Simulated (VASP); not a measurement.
Computed with PBE GGA, VASP's PBE PAW potentials (set 64) (plane waves; VASP 6.6.1).

VASP ran on this input.

**KPOINTS**
```
Automatic mesh
0
Gamma
1 1 1
0 0 0
```

**POSCAR**
```
Ge215P
1
   17.3510932824     0.0000000000     0.0000000000
    0.0000000000    17.3510932824     0.0000000000
    0.0000000000     0.0000000000    17.3510932824
Ge P
215 1
Direct
  0.6666788870   0.9999807751   0.9999805419
  0.7500401040   0.0832930704   0.0832859266
  0.8333504204   0.1666565054   0.9999797936
  0.9166933084   0.2499805361   0.0832940002
  0.8333510111   0.9999795067   0.1666606310
  0.9166656463   0.0833262552   0.2499965505
  0.3333011808   0.0001655425   0.0001427254
  0.4166619591   0.0837324778   0.0837277041
  0.5000076054   0.1666981254   0.0000394392
  0.5834418522   0.2498982835   0.0832444319
  0.6666504529   0.3333283142   0.0000259913
  0.7495205129   0.4166868849   0.0838056804
  0.8331545212   0.5000353678   0.0001834160
  0.9166584644   0.5833326142   0.0833085914
  0.4999924378   0.9999595508   0.1666235490
  0.5835136626   0.0830996738   0.2497705014
  0.6666969770   0.1666407522   0.1666115803
  0.7501962622   0.2498513333   0.2497907382
  0.8333670280   0.3333427473   0.1666223473
  0.9166660982   0.4166722019   0.2499813301
  0.6666764612   0.9999893680   0.3333372072
  0.7495978344   0.0837317313   0.4166547956
  0.8333215601   0.1666730504   0.3333368300
  0.9166642065   0.2499708878   0.4166715977
  0.8331911124   0.0001698505   0.5000276319
  0.9166751921   0.0833387960   0.5833237433
  0.9999978637   0.9999977391   0.9999965737
  0.0833184630   0.0833259806   0.0833183575
  0.1665924571   0.1665885516   0.9999618004
  0.2500115421   0.2499769687   0.0831793253
  0.3333397284   0.3333381254   0.9999093475
  0.4167087650   0.4166142697   0.0831072764
  0.5000014068   0.5000018196   0.9999173122
  0.5833450001   0.5833071914   0.0832049303
  0.6667463159   0.6667426861   0.9999641855
  0.7500138916   0.7500083680   0.0833176823
  0.8333336683   0.8333335873   0.9999979524
  0.9166649907   0.9166679232   0.0833150632
  0.1665899236   0.9999487971   0.1665775477
  0.2500399658   0.0831561870   0.2499593310
  0.3329172045   0.1673092709   0.1672840940
  0.4176866463   0.2505147077   0.2505143381
  0.5000535068   0.3333353876   0.1661672749
  0.5827070332   0.4156619369   0.2505995345
  0.6659259127   0.5003913073   0.1673955665
  0.7501348644   0.5833003680   0.2499829711
  0.8333740099   0.6667448941   0.1665820054
  0.9166399883   0.7500236291   0.2500030056
  0.3333195941   0.9998726635   0.3333364060
  0.4166813168   0.0830248593   0.4166451502
  0.5000247905   0.1659586348   0.3331461981
  0.5829003935   0.2504330568   0.4152612261
  0.6673078907   0.3333693243   0.3331376911
  0.7502768432   0.4166499969   0.4166487474
  0.8334404668   0.5000199283   0.3333391553
  0.9166721549   0.5833458189   0.4166686844
  0.5000153790   0.9998815438   0.5000022181
  0.5833074147   0.0832137025   0.5833240317
  0.6660064706   0.1673270011   0.5004085523
  0.7501101602   0.2500201920   0.5833336089
  0.8334400064   0.3333294633   0.4999987143
  0.9166689657   0.4166706046   0.5833464087
  0.6667441544   0.9999609985   0.6667426236
  0.7500154671   0.0833240300   0.7500225448
  0.8333669596   0.1665931609   0.6667431219
  0.9166231486   0.2499860931   0.7500552080
  0.8333349641   0.9999979815   0.8333330933
  0.9166656619   0.0833241068   0.9166678334
  0.0001221653   0.3332976113   0.0001113288
  0.0836340411   0.4166929448   0.0836283792
  0.1666524766   0.5000113196   0.9999795766
  0.2497947883   0.5835352110   0.0830919613
  0.3333254761   0.6666902617   0.9999832867
  0.4166536350   0.7496142788   0.0836987164
  0.5000310931   0.8331831057   0.0001334397
  0.5833376584   0.9166419553   0.0832943971
  0.9999431849   0.1665872740   0.1665785439
  0.0831184484   0.2500072607   0.2499519902
  0.1671650158   0.3328646929   0.1671671472
  0.2502457461   0.4178732801   0.2503633745
  0.3332516710   0.5000815893   0.1659395831
  0.4154158562   0.5829625759   0.2504478044
  0.5004349231   0.6660412555   0.1672785422
  0.5833163628   0.7501537645   0.2499873138
  0.6667504970   0.8333853195   0.1665802360
  0.7500144960   0.9166601422   0.2499992610
  0.0000849838   0.0001037302   0.3332996559
  0.0835821061   0.0835858720   0.4167054171
  0.1670963760   0.1671215536   0.3328117927
  0.2501375791   0.2502543289   0.4181318273
  0.3341633026   0.3344363287   0.3346079503
  0.4987258912   0.4989908585   0.3346220717
  0.5829411909   0.5829500912   0.4180220809
  0.6660388276   0.6660328807   0.3329098212
  0.7496572491   0.7496499792   0.4166771513
  0.8331852358   0.8331983882   0.3333054529
  0.9166486482   0.9166564373   0.4166616129
  0.1666540447   0.9999605918   0.5000029763
  0.2497793303   0.0830357789   0.5836048858
  0.3332717534   0.1658555616   0.5002082398
  0.4154634271   0.2505298464   0.5828044734
  0.4987208110   0.3345125092   0.4985652311
  0.5827847289   0.4177780466   0.5827312359
  0.6674382152   0.5000558622   0.5001827685
  0.7502827674   0.5835444955   0.5835914212
  0.8333581494   0.6666907014   0.4999950628
  0.9166821388   0.7500102527   0.5833257964
  0.3333414944   0.9999335624   0.6667295272
  0.4166746145   0.0837747428   0.7495539762
  0.5003976962   0.1673815429   0.6659761288
  0.5833267819   0.2500151779   0.7501114460
  0.6659243283   0.3329426209   0.6659212283
  0.7495163229   0.4166387623   0.7495227972
  0.8333840460   0.4999875718   0.6667263306
  0.9166930648   0.5833337254   0.7500450019
  0.5000220117   0.0001857197   0.8331691911
  0.5833333269   0.0833347389   0.9166722839
  0.6667414733   0.1665958757   0.8333563843
  0.7500056521   0.2499878219   0.9166632379
  0.8331183022   0.3333054346   0.8331417487
  0.9166453640   0.4166634727   0.9166416030
  0.9999829357   0.6666834261   0.9999821840
  0.0832931208   0.7500244431   0.0832869836
  0.1666590034   0.8333499836   0.9999792491
  0.2499934941   0.9166985541   0.0832880239
  0.9999693634   0.5000111083   0.1666441445
  0.0830449354   0.5835838283   0.2497798761
  0.1666152129   0.6667066373   0.1666077231
  0.2497280090   0.7503403309   0.2497211529
  0.3333478976   0.8334008661   0.1666037583
  0.4166703550   0.9166783718   0.2499803781
  0.9998808426   0.3333318732   0.3333442126
  0.0830241023   0.4166679460   0.4167079277
  0.1658420573   0.5001613039   0.3332532004
  0.2503964823   0.5830474782   0.4153618144
  0.3331806648   0.6675435995   0.3331652906
  0.4166523550   0.7503931598   0.4166526664
  0.5000106098   0.8334819219   0.3333210137
  0.5833522811   0.9166723015   0.4166637663
  0.0000138506   0.1667032747   0.5000179859
  0.0831012649   0.2498603601   0.5835932557
  0.1659294868   0.3334113895   0.5003004554
  0.2506043145   0.4156786434   0.5828232404
  0.3346609126   0.4990411879   0.4987339646
  0.4180611004   0.5830140004   0.5829924078
  0.5002011093   0.6676294843   0.5001744732
  0.5837102938   0.7504628098   0.5836992359
  0.6667532569   0.8334304789   0.4999817559
  0.7500477124   0.9167101122   0.5833270625
  0.9999807349   0.9999807092   0.6666743620
  0.0832938942   0.0832949785   0.7500455727
  0.1666247122   0.1666392246   0.6667243631
  0.2498669593   0.2498877380   0.7501240737
  0.3332317489   0.3333261927   0.6672626648
  0.4166376008   0.4166235664   0.7502353860
  0.5002010444   0.5000177716   0.6674194879
  0.5835850900   0.5835218895   0.7502664533
  0.6667395707   0.6667146676   0.6667393151
  0.7500389024   0.7500251374   0.7500471619
  0.8333502025   0.8333525173   0.6666746131
  0.9166692342   0.9166682497   0.7500224801
  0.1666572841   0.9999801876   0.8333465510
  0.2499954948   0.0833302368   0.9166628058
  0.3333248945   0.1666931296   0.8332981955
  0.4166703402   0.2499781868   0.9166718066
  0.4999918534   0.3333287086   0.8334174323
  0.5833441550   0.4166642643   0.9166649643
  0.6667230696   0.4999961095   0.8333728424
  0.7500359957   0.5833343855   0.9166898768
  0.8333477939   0.6666856533   0.8333470018
  0.9166683739   0.7500050115   0.9166682153
  0.9999804486   0.8333510765   0.1666609368
  0.0832936210   0.9166989318   0.2500015013
  0.9999550039   0.6667213674   0.3333427823
  0.0837016518   0.7496178928   0.4166532020
  0.1665988355   0.8333947305   0.3333549150
  0.2499758665   0.9166683234   0.4166692329
  0.9998907867   0.5000248756   0.5000104339
  0.0832251002   0.5833015329   0.5833254634
  0.1672728414   0.6660671659   0.5004390885
  0.2499919752   0.7501482290   0.5833153933
  0.3333196271   0.8334823527   0.5000128416
  0.4166605876   0.9166791719   0.5833518109
  0.9999336054   0.3333463299   0.6667344190
  0.0838052903   0.4166904977   0.7495301543
  0.1673766451   0.5004043761   0.6659682061
  0.2499781837   0.5833027825   0.7501373772
  0.3328870117   0.6660663004   0.6660760152
  0.4166763052   0.7496569405   0.7496710162
  0.4999737811   0.8334289998   0.6667541303
  0.5833318269   0.9167069642   0.7500584830
  0.9999812144   0.1666552781   0.8333469268
  0.0833140252   0.2499878258   0.9166796382
  0.1666604560   0.3333340287   0.8333217584
  0.2499838883   0.4166684855   0.9166676294
  0.3333341125   0.5000097359   0.8334137717
  0.4166621322   0.5833435818   0.9166734116
  0.4999986375   0.6666842143   0.8333390975
  0.5833288888   0.7500083395   0.9166726906
  0.6666810627   0.8333513628   0.8333481336
  0.7500148311   0.9166696410   0.9166701707
  0.0001456527   0.8331850740   0.5000260473
  0.0833131160   0.9166566058   0.5833294804
  0.9999719069   0.6667379103   0.6667371125
  0.0833237037   0.7500075131   0.7500216187
  0.1665829764   0.8333820955   0.6667436262
  0.2499983751   0.9166324280   0.7500465826
  0.0001921858   0.5000274328   0.8331478312
  0.0833168231   0.5833341642   0.9166638876
  0.1665902276   0.6667369668   0.8333615619
  0.2500025022   0.7500057501   0.9166536438
  0.3332977996   0.8331893015   0.8332003385
  0.4166648459   0.9166814605   0.9166603780
  0.9999985124   0.8333350382   0.8333330580
  0.0833207076   0.9166674241   0.9166665905
  0.4165225666   0.4166973423   0.4166411211
```

**INCAR**
```
NELM  =  100
MAGMOM  =  216*0.0046
ENCUT  =  400   ! plane-wave cut-off (eV)
LCHARG  =  .FALSE.
SYSTEM  =  Ge215P
EDIFF  =  1E-6   ! SCF stop (eV)
GGA  =  PE   ! PBE
PREC  =  Normal
ISMEAR  =  0   ! Gaussian
ISYM  =  0
LREAL  =  Auto   ! projection in real space or not
LWAVE  =  .FALSE.
NELMIN  =  4
ISPIN  =  2
LHYPERFINE  =  .TRUE.
ALGO  =  Fast
LASPH  =  .TRUE.   ! aspherical one-centre terms
LMAXMIX  =  4
SIGMA  =  0.05   ! width (eV)
LORBIT  =  11   ! lm-projected
NUPDOWN  =  1
```

POTCAR, in this order: Ge P (PBE.64 set). Program: vasp_gam. Read from the step before: WAVECAR.

The run wrote:

File OSZICAR:
```
       N       E                     dE             d eps       ncg     rms          rms(c)
DAV:   1    -0.966145200566E+03   -0.96615E+03   -0.12792E-05  2688   0.430E-03    0.253E-03
RMM:   2    -0.966145199706E+03    0.86004E-06   -0.41001E-06  1877   0.182E-03    0.107E-03
RMM:   3    -0.966145199655E+03    0.50750E-07   -0.15463E-06  1694   0.915E-04    0.604E-04
RMM:   4    -0.966145199694E+03   -0.39083E-07   -0.36996E-07  1348   0.447E-04
   1 F= -.96614520E+03 E0= -.96612023E+03  d E =-.499394E-01  mag=     1.0000
```

### OUTCAR
```
------------------------ aborting loop because EDIFF is reached ----------------------------------------
  FORCE on cell =-STRESS in cart. coord.  units (eV):
  Direction    XX          YY          ZZ          XY          YZ          ZX
  --------------------------------------------------------------------------------------
  Total        4.8640011      4.8352028      4.8839347     -0.0066077      0.0091986      0.0166644
  in kB        1.4918450      1.4830123      1.4979589     -0.0020267      0.0028213      0.0051112
  external PRESSURE =       1.4909387 kB  Pullay stress =       0.0000000 kB
  volume of cell :     5223.73
      direct lattice vectors                 reciprocal lattice vectors
    17.351093282  0.000000000  0.000000000     0.057633256  0.000000000  0.000000000
     0.000000000 17.351093282  0.000000000     0.000000000  0.057633256  0.000000000
     0.000000000  0.000000000 17.351093282     0.000000000  0.000000000  0.057633256
 POSITION                                       TOTAL-FORCE (eV/Angst)
 -----------------------------------------------------------------------------------
     11.56761     17.35076     17.35076        -0.000308      0.001290     -0.000970
     13.01402      1.44523      1.44510         0.000528     -0.000468      0.000608
     14.45954      2.89167     17.35074        -0.000299     -0.000823     -0.001032
     15.90563      4.33744      1.44524        -0.001032      0.005190     -0.000842
     14.45955     17.35074      2.89174        -0.000393      0.001422     -0.001044
     15.90515      1.44580      4.33771         0.000200     -0.001395      0.003438
      5.78314      0.00287      0.00248         0.003433      0.008651      0.005378
      7.22954      1.45285      1.45277        -0.002500      0.005711      0.005076
      8.67568      2.89239      0.00068        -0.003536     -0.006174     -0.004355
     10.12335      4.33601      1.44438         0.006395     -0.004498     -0.009918
     11.56711      5.78361      0.00045         0.003904      0.002806     -0.003012
     13.00500      7.22997      1.45412        -0.001058      0.003401      0.000178
     14.45614      8.67616      0.00318        -0.011950     -0.003321      0.012467
     15.90503     10.12146      1.44550        -0.003876     -0.001001     -0.001147
      8.67542     17.35039      2.89110        -0.002342      0.001179     -0.003179
     10.12460      1.44187      4.33379         0.000924     -0.003379      0.000586
     11.56792      2.89140      2.89089         0.003789     -0.003631     -0.002243
     13.01673      4.33519      4.33414         0.005244     -0.001022     -0.001060
     14.45983      5.78386      2.89108        -0.000481      0.002062     -0.001923
     15.90516      7.22972      4.33745        -0.000480      0.000313     -0.002189
     11.56757     17.35091      5.78376         0.003140     -0.000546      0.001186
     13.00634      1.45284      7.22942        -0.006986      0.007549      0.007883
     14.45904      2.89196      5.78376         0.002401     -0.004152      0.001490
     15.90513      4.33727      7.22971        -0.000374     -0.002198     -0.000035
     14.45678      0.00295      8.67603        -0.005112      0.008961     -0.004346
     15.90532      1.44602     10.12130        -0.003477     -0.001061     -0.001182
     17.35106     17.35105     17.35103        -0.001852     -0.001142     -0.002063
      1.44567      1.44580      1.44566        -0.000499     -0.002186     -0.000389
      2.89056      2.89049     17.35043         0.005180      0.004321     -0.000057
      4.33797      4.33737      1.44325        -0.000874      0.004630      0.007069
      5.78381      5.78378     17.34952        -0.004913     -0.006555     -0.000933
      7.23035      7.22871      1.44200        -0.004389      0.007599     -0.004717
      8.67557      8.67558     17.34966         0.004650      0.002418     -0.001260
     10.12167     10.12102      1.44370        -0.002577      0.002145      0.006930
     11.56878     11.56871     17.35047        -0.005818     -0.006421      0.001232
     13.01356     13.01347      1.44565         0.000750      0.001772     -0.000230
     14.45925     14.45925     17.35106         0.002508      0.001580     -0.002465
     15.90514     15.90519      1.44561         0.000336     -0.000681      0.000302
      2.89052     17.35020      2.89030         0.004638      0.003196      0.004906
      4.33847      1.44285      4.33707        -0.004127      0.011255      0.005821
      5.77648      2.90300      2.90256        -0.001242      0.005760      0.006241
      7.24732      4.34670      4.34670         0.012318      0.000216      0.002646
      8.67648      5.78373      2.88318        -0.001067     -0.007416     -0.004729
     10.11060      7.21219      4.34818         0.006412     -0.017290     -0.002985
     11.55454      8.68234      2.90450        -0.002692      0.005970      0.003918
     13.01566     10.12090      4.33748        -0.009070      0.003964      0.004736
     14.45995     11.56875      2.89038        -0.002496     -0.007337      0.005439
     15.90471     13.01373      4.33783        -0.003070      0.002952      0.001869
      5.78346     17.34888      5.78375        -0.003679      0.002778     -0.006671
      7.22988      1.44057      7.22925        -0.001534      0.003352      0.003177
      8.67598      2.87956      5.78045        -0.000334     -0.002091     -0.001646
     10.11396      4.34529      7.20524        -0.002306      0.000799      0.000593
     11.57852      5.78432      5.78030         0.006641     -0.006078      0.002635
     13.01812      7.22933      7.22931        -0.000270      0.003078      0.002004
     14.46110      8.67589      5.78380        -0.000825      0.001700     -0.007133
     15.90526     10.12169      7.22966        -0.001092      0.006660      0.000431
      8.67581     17.34904      8.67559         0.003921      0.002882      0.005001
     10.12102      1.44385     10.12131         0.000681      0.007669     -0.000558
     11.55594      2.90331      8.68264        -0.006520      0.006496     -0.004720
     13.01523      4.33812     10.12148        -0.005043     -0.000010     -0.002712
     14.46110      5.78363      8.67552        -0.001502     -0.006341      0.005430
     15.90521      7.22969     10.12170        -0.001208      0.000677      0.004338
     11.56874     17.35042     11.56871        -0.005982      0.004662     -0.004824
     13.01359      1.44576     13.01371         0.000309     -0.001758     -0.001783
     14.45983      2.89057     11.56872        -0.002506      0.004862     -0.006314
     15.90441      4.33753     13.01428        -0.001857      0.004300     -0.001274
     14.45927     17.35106     14.45924         0.002284     -0.001319      0.003299
     15.90515      1.44576     15.90519         0.000241     -0.001786     -0.000468
      0.00212      5.78308      0.00193         0.001868      0.003291      0.001120
      1.45114      7.23008      1.45104         0.007993     -0.004707      0.008648
      2.89160      8.67574     17.35074        -0.004632     -0.004770     -0.004011
      4.33421     10.12497      1.44174         0.003601     -0.002055      0.001017
      5.78356     11.56780     17.35080         0.003562      0.002342     -0.003892
      7.22940     13.00663      1.45226         0.007392     -0.007085      0.009630
      8.67609     14.45664      0.00232        -0.005283     -0.003734      0.003160
     10.12155     15.90474      1.44525        -0.002958     -0.001846     -0.000517
     17.35011      2.89047      2.89032         0.000397      0.002787      0.003989
      1.44220      4.33790      4.33694         0.011824      0.000363      0.006613
      2.90050      5.77557      2.90053         0.011679      0.004575      0.010476
      4.34204      7.25056      4.34408         0.006478      0.011989      0.003223
      5.78228      8.67696      2.87923        -0.005323     -0.002268      0.004853
      7.20792     10.11504      4.34554        -0.013287      0.000974     -0.003205
      8.68309     11.55654      2.90247        -0.003273     -0.006113      0.005314
     10.12118     13.01599      4.33755         0.001810     -0.009371      0.004543
     11.56885     14.46015      2.89035        -0.005958     -0.003883      0.005913
     13.01357     15.90506      4.33776         0.001107     -0.002257      0.003196
      0.00147      0.00180      5.78311         0.002466      0.005379      0.002013
      1.45024      1.45031      7.23029         0.009853      0.010166     -0.007611
      2.89930      2.89974      5.77465         0.017170      0.014937      0.016024
      4.34016      4.34219      7.25504         0.008429      0.002865     -0.007890
      5.79810      5.80284      5.80581        -0.003797     -0.001770      0.005903
      8.65344      8.65804      5.80606        -0.002273      0.000949      0.007880
     10.11467     10.11482      7.25314        -0.002388      0.002216      0.005929
     11.55650     11.55640      5.77635        -0.004708     -0.004362      0.002414
     13.00737     13.00725      7.22980        -0.013645     -0.014092     -0.007526
     14.45667     14.45690      5.78321        -0.003970     -0.003898      0.002267
...
```
(Selected blocks of OUTCAR.)

### OUTCAR
```
 val. band max:        3.2341241418   @ k =   0.0000   0.0000   0.0000

 cond. band min:       3.3485490348   @ k =   0.0000   0.0000   0.0000


 Fermi energy:         3.2974002038

 spin component 1

 k-point     1 :       0.0000    0.0000    0.0000
  band No.  band energies     occupation
      1      -9.2517      1.00000
      2      -8.9555      1.00000
      3      -8.6257      1.00000
      4      -8.6253      1.00000
      5      -8.6248      1.00000
      6      -8.6154      1.00000
      7      -8.6150      1.00000
      8      -8.4736      1.00000
      9      -8.2363      1.00000
     10      -8.2352      1.00000
     11      -8.2342      1.00000
     12      -8.2233      1.00000
     13      -8.2227      1.00000
     14      -8.2221      1.00000
     15      -8.2137      1.00000
     16      -8.2134      1.00000
     17      -8.2130      1.00000
     18      -8.2126      1.00000
     19      -8.2123      1.00000
     20      -7.9944      1.00000
     21      -7.8693      1.00000
     22      -7.8690      1.00000
     23      -7.8686      1.00000
     24      -7.8670      1.00000
     25      -7.8647      1.00000
     26      -7.8640      1.00000
     27      -7.8632      1.00000
     28      -7.6383      1.00000
     29      -7.3908      1.00000
     30      -7.3905      1.00000
     31      -7.3899      1.00000
     32      -7.3790      1.00000
     33      -7.3784      1.00000
     34      -7.3092      1.00000
     35      -7.1120      1.00000
     36      -7.1111      1.00000
     37      -7.1094      1.00000
     38      -7.0795      1.00000
     39      -7.0794      1.00000
     40      -7.0785      1.00000
     41      -7.0757      1.00000
     42      -7.0754      1.00000
     43      -7.0748      1.00000
     44      -7.0744      1.00000
     45      -7.0741      1.00000
     46      -7.0699      1.00000
     47      -7.0691      1.00000
     48      -7.0690      1.00000
     49      -7.0651      1.00000
...
```

The supercell is sampled at Γ alone, which is coarse: total energies, pressure and levels can be off, energies of defects by several tenths of an eV.

The cell is a supercell with a defect, built from Ge (diamond): P_Ge.
